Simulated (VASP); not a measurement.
# YSi2Rh2 (P1) in VASP: a series of runs

YSi2Rh2 is run at these levels: PBE; tasks: single point.

Program: VASP 6.6.1. These are calculated values, not measurements. Logs are shortened: lines on timing, memory, paths and dates and some standing lists are left out, and cuts for length are marked.

## (1) The cell of the first run

The typed cell holds 5 atoms: a = 4.123 Å, b = 4.015 Å, c = 5.826 Å, α = 69.64°, β = 67.91°, γ = 87.26°.

## (2) Single point, PBE

INCAR reads:

```
PREC = Accurate
ENCUT = 400
EDIFF = 1E-6
ISMEAR = 1
SIGMA = 0.15
LREAL = F
LASPH = T
NELM = 120
ALGO = Normal
ISIF = 2
LWAVE = F
LCHARG = F
GGA = PE
NBANDS = 32
GGA_COMPAT = F
```

KPOINTS reads:

```
regular mesh
0
Gamma
  4 4 3
```

POSCAR reads:

```
YSi2Rh2
1.0
    0.0973850000      4.1213550000     -0.0141240000
    4.0137540000      0.0973850000      0.0320840000
    2.0160910000      2.1267490000     -5.0355520000
Y Si Rh
1 2 2
Direct
    0.9984690851     -0.0115604745      0.0095724791
    0.3658059523      0.3878686060      0.2581142510
    0.6228201558      0.6020445274      0.7606219308
    0.7423387206      0.2287818465      0.5093114806
    0.2471020841      0.7456859886      0.5109808258
```

Potentials or basis: VASP PAW PBE potentials, release 64 (Y_sv, Si, Rh_pv).

On the command line:

```bash
cat potpaw_PBE.64/Y_sv/POTCAR potpaw_PBE.64/Si/POTCAR potpaw_PBE.64/Rh_pv/POTCAR > POTCAR
mpirun -np 1 vasp_std > vasp.out
```

OUTCAR:

```text
PREC = Accurate
   ENCUT = 400
   EDIFF = 1E-6
   ISMEAR = 1
   LREAL = F
   LASPH = T
   NELM = 120
   ISIF = 2
   GGA = PE

 ion  position               nearest neighbor table
   1  0.998  0.988  0.010-   2 3.01   3 3.07   3 3.08   2 3.14   2 3.17   4 3.17   5 3.17   3 3.18
                             3 3.22   4 3.23   2 3.23   5 3.25   5 3.26   5 3.27   4 3.27   4 3.29
   2  0.366  0.388  0.258-   5 2.31   4 2.42   4 2.43   5 2.45   3 2.51   1 3.01   1 3.14   1 3.17
                             1 3.23
   3  0.623  0.602  0.761-   4 2.36   4 2.39   5 2.41   5 2.42   2 2.51   1 3.07   1 3.08   1 3.18
                             1 3.22
   4  0.742  0.229  0.509-   3 2.36   3 2.39   2 2.42   2 2.43   5 2.78   5 2.84   5 2.88   5 3.01
                             1 3.17   1 3.23   1 3.27   1 3.29
   5  0.247  0.746  0.511-   2 2.31   3 2.41   3 2.42   2 2.45   4 2.78   4 2.84   4 2.88   4 3.01
                             1 3.17   1 3.25   1 3.26   1 3.27

  LATTYP: Found a triclinic cell.
 ALAT       =     4.0150634358
 B/A-ratio  =     1.3985764519
 C/A-ratio  =     1.4587392426
 COS(alpha) =     0.0006198058
 COS(beta)  =     0.3731456098
 COS(gamma) =     0.6798942562

  Lattice vectors:

 A1 = (  -4.0137540000,  -0.0973850000,  -0.0320840000)
 A2 = (  -3.9163690000,   4.0239700000,  -0.0462080000)
 A3 = (  -2.0950480000,  -2.0919910000,  -5.0535120000)

Analysis of symmetry for initial positions (statically):
=====================================================================
 Subroutine PRICEL returns:
 Original cell was already a primitive cell.

 Routine SETGRP: Setting up the symmetry group for a
 triclinic supercell.

 Subroutine GETGRP returns: Found  1 space group operations
 (whereof  1 operations were pure point group operations)
 out of a pool of  2 trial point group operations.

The static configuration has the point symmetry C_1 .

Analysis of symmetry for dynamics (positions and initial velocities):
=====================================================================
 Subroutine PRICEL returns:
 Original cell was already a primitive cell.

 Routine SETGRP: Setting up the symmetry group for a
 triclinic supercell.

 Subroutine GETGRP returns: Found  1 space group operations
 (whereof  1 operations were pure point group operations)
 out of a pool of  2 trial point group operations.

The dynamic configuration has the point symmetry C_1 .

 Subroutine INISYM returns: Found  1 space group operations
 (whereof  1 operations are pure point group operations),
 and found     1 'primitive' translations

----------------------------------------------------------------------------------------

                                     Primitive cell

  volume of cell :      83.3930

  direct lattice vectors                    reciprocal lattice vectors
     0.097385000  4.121355000 -0.014124000    -0.006698664  0.243139660  0.100007291
     4.013754000  0.097385000  0.032084000     0.248501115 -0.005538976  0.097153371
     2.016091000  2.126749000 -5.035552000     0.001602113 -0.000717263 -0.198249454

  length of vectors
     4.122529607  4.015063436  5.826188134     0.262989020  0.266874993  0.198257225

  position of ions in fractional coordinates (direct lattice)
     0.998469085  0.988439525  0.009572479
     0.365805952  0.387868606  0.258114251
     0.622820156  0.602044527  0.760621931
     0.742338721  0.228781846  0.509311481
     0.247102084  0.745685989  0.510980826

  ion indices of the primitive-cell ions
   primitive index   ion index
                 1           1
                 2           2
                 3           3
                 4           4
                 5           5

----------------------------------------------------------------------------------------

 KPOINTS: regular mesh

Automatic generation of k-mesh.
 Grid dimensions read from file:
 generate k-points for:    4    4    3

 Generating k-lattice:

  Cartesian coordinates                     Fractional coordinates (reciprocal lattice)
    -0.001674666  0.060784915  0.025001823     0.250000000 -0.000000000  0.000000000
     0.062125279 -0.001384744  0.024288343    -0.000000000  0.250000000  0.000000000
     0.000534038 -0.000239088 -0.066083151    -0.000000000  0.000000000  0.333333333

  Length of vectors
     0.065747255  0.066718748  0.066085742

  Shift w.r.t. Gamma in fractional coordinates (k-lattice)
     0.000000000  0.000000000  0.000000000

 Subroutine IBZKPT returns following result:
 ===========================================

 Found     26 irreducible k-points:

 Following reciprocal coordinates:
            Coordinates               Weight
  0.000000  0.000000  0.000000      1.000000
  0.250000 -0.000000  0.000000      2.000000
  0.500000 -0.000000  0.000000      1.000000
 -0.000000  0.250000  0.000000      2.000000
  0.250000  0.250000  0.000000      2.000000
  0.500000  0.250000  0.000000      2.000000
[... 16 lines left out ...]
  0.000000 -0.250000  0.333333      2.000000
  0.250000 -0.250000  0.333333      2.000000
 [... further k-points ...]
   k-points           NKPTS =     26   k-points in BZ     NKDIM =     26   number of bands    NBANDS=     32
   number of dos      NEDOS =    301   number of ions     NIONS =      5
   total plane-waves  NPLWV =  31360
   dimension x,y,z NGX =    28 NGY =   28 NGZ =   40
   dimension x,y,z NGXF=    56 NGYF=   56 NGZF=   80
   ions per type =               1   2   2
   NGX,Y,Z   is equivalent  to a cutoff of  11.29, 11.59, 11.41 a.u.
   NGXF,Y,Z  is equivalent  to a cutoff of  22.58, 23.19, 22.83 a.u.
 SYSTEM =  unknown system
   PREC   = accura    normal or accurate (medium, high low for compatibility)
   ISTART =      0    job   : 0-new  1-cont  2-samecut
   ICHARG =      2    charge: 1-file 2-atom 10-const
   ISPIN  =      1    spin polarized calculation?
   LNONCOLLINEAR =      F non collinear calculations
   LSORBIT =      F    spin-orbit coupling
   LASPH  =      T    aspherical Exc in radial PAW
   ENCUT  =  400.0 eV  29.40 Ry    5.42 a.u.   6.72  6.55  9.50*2*pi/ulx,y,z
   NELM   =    120;   NELMIN=  2; NELMDL= -5     # of ELM steps
   EDIFF  = 0.1E-05   stopping-criterion for ELM
   LREAL  =      F    real-space projection
   EDIFFG = 0.1E-04   stopping-criterion for IOM
   NSW    =      0    number of steps for IOM
   IBRION =     -1    ionic relax: 0-MD 1-quasi-New 2-CG
   NFREE  =      0    steps in history (QN), initial steepest desc. (CG)
   ISIF   =      2    stress and relaxation
   ISYM   =      2    0-nonsym 1-usesym 2-fastsym
   POTIM  = 0.5000    time-step for ionic-motion
   TEBEG  =    0.0;   TEEND  =   0.0 temperature during run
   PSTRESS=    0.0 pullay stress
   NELECT =      49.0000    total number of electrons
   NUPDOWN=      -1.0000    fix difference up-down
   EMIN   =  10.00;   EMAX   =-10.00  energy-range for DOS
   EFERMI =   0.00;   METHOD = LEGACY
   ISMEAR =     1;   SIGMA  =   0.15  broadening in eV -4-tet -1-fermi 0-gaus
   EFERMI_NEDOS =   21; number of points for ismear=-14 and -15
   IALGO  =     38    algorithm
   IMIX   =      4    mixing-type and parameters
     AMIX     =   0.40;   BMIX     =  1.00
     AMIX_MAG =   1.60;   BMIX_MAG =  1.00
  volume/ion in A,a.u.               =      16.68       112.55
  Fermi-wavevector in a.u.,A,eV,Ry     =   1.371188  2.591169 25.581076  1.880156
  Thomas-Fermi vector in A             =   2.496907
   LORBIT       =      0    0 simple, 1 ext, 2 COOP (PROOUT), +10 PAW based schemes
   GGA     = PE    functional components
   LHFCALC =     F    Hartree Fock is set to
   AEXX    =    0.0000 exact exchange contribution
   IVDW    =     0    specifies the selected vdW correction
   LEPSILON=     F    determine dielectric tensor
   LRPA    =     F    only Hartree local field effects (RPA)
 non-spin polarized calculation
 Methfessel and Paxton  Order N= 1 SIGMA  =   0.15
  energy-cutoff  :      400.00
  volume of cell :       83.39
 maximum number of plane-waves:      1535
 NGX is ok and might be reduce to    28
   NGX = 13   NGY = 13   NGZ = 19

 number of electron      48.9999997 magnetization

 Free energy of the ion-electron system (eV)
  ---------------------------------------------------
  ext. energy  EPLUGINS =         0.00000000
  ---------------------------------------------------
  free energy    TOTEN  =       -37.21040914 eV

  energy without entropy =      -37.20992149  energy(sigma->0) =      -37.21024659

 E-fermi :   8.6196     XC(G=0): -11.7443

 val. band max:        8.6134369167   @ k =   0.5000  -0.0000   0.0000
 cond. band min:       8.6665745270   @ k =  -0.2500   0.2500   0.3333
 fundamental gap:      0.0531376103
 Fermi energy:         8.6195570794

 k-point     1 :       0.0000    0.0000    0.0000
  band No.  band energies     occupation
      1     -38.2163      2.00000
      2     -38.1881      2.00000
      3     -38.0779      2.00000
      4     -38.0051      2.00000
      5     -37.9654      2.00000
      6     -37.9449      2.00000
[... 24 lines left out ...]
     31      12.7852      0.00000
     32      13.9713      0.00000

 k-point     2 :       0.2500   -0.0000    0.0000
  band No.  band energies     occupation
      1     -38.1938      2.00000
      2     -38.1603      2.00000
      3     -38.0934      2.00000
      4     -38.0088      2.00000
      5     -37.9796      2.00000
      6     -37.9650      2.00000
[... 24 lines left out ...]
     31      13.5289      0.00000
     32      13.6402      0.00000
[... 733 lines left out ...]
     31      12.5363      0.00000
     32      13.4017      0.00000

 k-point    24 :       0.2500   -0.2500    0.3333
  band No.  band energies     occupation
      1     -38.2197      2.00000
      2     -38.1091      2.00000
      3     -38.0728      2.00000
      4     -38.0438      2.00000
      5     -37.9870      2.00000
      6     -37.9724      2.00000
[... 24 lines left out ...]
     31      12.6813      0.00000
     32      13.5902      0.00000

 [... further k-points ...]

------------------------ aborting loop because EDIFF is reached ----------------------------------------

  FORCE on cell =-STRESS in cart. coord.  units (eV):
  Direction    XX          YY          ZZ          XY          YZ          ZX
  --------------------------------------------------------------------------------------
  -------------------------------------------------------------------------------------
  Total        0.8413638     -1.1812512     -1.0608665     -3.0143106      0.5293747     -1.1886015
  in kB       16.1645892    -22.6946315    -20.3817553    -57.9120406     10.1705400    -22.8358485
  external PRESSURE =      -8.9705992 kB  Pullay stress =       0.0000000 kB

 VOLUME and BASIS-vectors are now :
 -----------------------------------------------------------------------------
  energy-cutoff  :      400.00
  volume of cell :       83.39
      direct lattice vectors                 reciprocal lattice vectors
     0.097385000  4.121355000 -0.014124000    -0.006698664  0.243139660  0.100007291
     4.013754000  0.097385000  0.032084000     0.248501115 -0.005538976  0.097153371
     2.016091000  2.126749000 -5.035552000     0.001602113 -0.000717263 -0.198249454

 POSITION                                       TOTAL-FORCE (eV/Angst)
 -----------------------------------------------------------------------------------
      4.08389      4.23166     -0.03059         0.112232     -0.107406      0.002978
      2.11281      2.09433     -1.29247        -0.934577      0.195069      0.288453
      4.01059      4.24315     -3.81963         0.335830     -0.062297     -0.302897
      2.01739      4.16490     -2.56781         0.372541      0.077584      0.078911
      4.04725      2.17774     -2.55264         0.113974     -0.102949     -0.067445
 -----------------------------------------------------------------------------------
    total drift:                                0.000184      0.000606     -0.000025

  FREE ENERGIE OF THE ION-ELECTRON SYSTEM (eV)
  ---------------------------------------------------
  free  energy   TOTEN  =       -37.2104091385 eV

  energy  without entropy=      -37.2099214861  energy(sigma->0) =      -37.21024659
```

It took 72 s on 1 thread of Intel Xeon 8481C, shared host; peak memory 0.21 GiB.

Results:

| Item | Value |
| --- | --- |
| Free energy | -37.2104 eV |
| Pressure | -0.9 GPa |
| Largest force | 0.997 eV/Å |
| Band gap on the k mesh | zero (an odd number of electrons rules out a gap without spin polarisation) |

Forces on the atoms (eV/Å):
```
Y    0.112 -0.107  0.003
Si  -0.935  0.195  0.288
Si   0.336 -0.062 -0.303
Rh   0.373  0.078  0.079
Rh   0.114 -0.103 -0.067
```

Levels at points of the mesh, in eV from the Fermi level:
| k point | band 21 | band 22 | band 23 | band 24 | band 25 | band 26 | band 27 | band 28 | band 29 | band 30 |
| --- | --- | --- | --- | --- | --- | --- | --- | --- | --- | --- |
| (0.00, 0.00, 0.00) | -1.78 | -1.28 | -1.02 | -0.56 | -0.41 | -0.06 | 2.13 | 2.32 | 2.64 | 3.80 |
| (0.50, 0.00, 0.00) | -2.76 | -2.66 | -2.11 | -1.36 | -0.01 | 1.83 | 2.08 | 2.90 | 3.50 | 3.60 |
| (0.00, 0.50, 0.00) | -2.90 | -2.52 | -2.17 | -1.41 | -0.12 | 1.86 | 1.90 | 2.62 | 3.58 | 3.69 |
| (0.50, 0.50, 0.00) | -2.87 | -1.99 | -1.76 | -1.65 | -1.29 | 0.40 | 0.77 | 3.15 | 3.66 | 4.24 |

Caveat: the k points lie up to 0.42 Å⁻¹ apart, too coarse for converged energies and pressures of a metal.

## (3) Single point, PBE

This run uses another cell than the first one, of 17.14 Å³/atom.

INCAR reads:

```
SYSTEM = YSi2Rh2
ALGO     = Normal         ! electronic algorithm
EDIFF    = 1E-6           ! SCF threshold, eV
ENCUT    = 400            ! plane-wave cutoff, eV
GGA      = PE             ! functional
GGA_COMPAT= .False.      
ISIF     = 2              ! what is computed and relaxed
ISMEAR   = 1              ! smearing method
LASPH    = .True.         ! aspherical terms in the spheres
LCHARG   = .False.        ! write CHGCAR
LREAL    = .False.        ! projectors in reciprocal space
LWAVE    = .False.        ! write WAVECAR
NBANDS   = 32             ! bands
NELM     = 120            ! most SCF steps
PREC     = Accurate       ! precision mode
SIGMA    = 0.15           ! smearing width, eV
```

KPOINTS reads:

```
k-points
0
Gamma
  4 4 3
  0 0 0
```

POSCAR reads:

```
YSi2Rh2
1.0
    0.0982740000      4.1589780000     -0.0142530000
    4.0503950000      0.0982740000      0.0323770000
    2.0344960000      2.1461640000     -5.0815210000
Y Si Rh
1 2 2
Direct
    0.9882609976     -0.0085094225      0.0176088629
    0.3737434271      0.3740269501      0.2562447160
    0.6170568281      0.6060194591      0.7561441114
    0.7439440014      0.2218397502      0.5145176162
    0.2489305727      0.7624452597      0.5074466253
```

Potentials or basis: VASP PAW PBE potentials, release 64 (Y_sv, Si, Rh_pv).

On the command line:

```bash
cat potpaw_PBE.64/Y_sv/POTCAR potpaw_PBE.64/Si/POTCAR potpaw_PBE.64/Rh_pv/POTCAR > POTCAR
mpirun -np 1 vasp_std > vasp.out
```

It took 31 s on 1 thread of Intel Xeon 8481C, shared host; peak memory 0.21 GiB.

Results (log left out):

| Property | Result |
| --- | --- |
| Free energy | -37.1324 eV |
| Pressure | -4.4 GPa |
| Largest force | 1.313 eV/Å |
| Band gap on the k mesh | zero (an odd number of electrons rules out a gap without spin polarisation) |

Forces in eV/Å, atoms in the order of the input:
```
Y   -0.121  0.067  0.240
Si   0.186 -0.049 -0.067
Si   0.180  0.159 -0.375
Rh   1.065 -0.174  0.273
Rh  -1.311 -0.003 -0.070
```

Stress tensor (GPa, compression positive):
```
-1.84 -5.29 -0.20
-5.29 -5.58  0.74
-0.20  0.74 -5.67
```

Levels at points of the mesh, in eV from the Fermi level:
```
           k point  band 23  band 24  band 25  band 26  band 27  band 28
(0.00, 0.00, 0.00)    -0.98    -0.53    -0.28    -0.11     2.08     2.31
(0.50, 0.00, 0.00)    -1.99    -1.31     0.08     1.75     2.06     2.80
(0.00, 0.50, 0.00)    -2.10    -1.25    -0.19     1.76     1.89     2.53
(0.50, 0.50, 0.00)    -1.69    -1.64    -1.19     0.36     0.71     3.01
```

Caveat: the k points lie up to 0.42 Å⁻¹ apart, too coarse for converged energies and pressures of a metal; forces of over 1 eV/Å act on the atoms, so gaps and moduli don't describe the material at rest.

The gap in the log of VASP goes by the Fermi energy; the results here count the filled bands.